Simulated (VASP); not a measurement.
Here is the system:

```
CELL_PARAMETERS angstrom
      3.28367     0.00000     0.00000
     -1.64184     2.84374     0.00000
      0.00000     0.00000    25.49688
ATOMIC_POSITIONS crystal
  W  0.66667 0.33333 0.37461
  W  0.33333 0.66667 0.62539
  Se 0.33333 0.66667 0.44073
  Se 0.33333 0.66667 0.30845
  Se 0.66667 0.33333 0.69155
  Se 0.66667 0.33333 0.55927
```

Level of theory: PBE GGA with D3 dispersion (Becke-Johnson damping), VASP's PBE PAW potentials (set 64) (plane waves; VASP). Run with PREC = Normal, 400 eV cut-off, 12×12×1 Γ-centred mesh, Gaussian smearing of 0.050 eV, potentials W_sv Se.

Problem. Predict the energy per atom (σ→0).

Solution. 
```
Property                       Result
---------------------  --------------
energy per atom (σ→0)  -7.596 eV/atom
```

The absolute energy has meaning only against runs of the same code, potentials and settings.

The cell is a sheet with vacuum, built from WSe2 (2H layered).
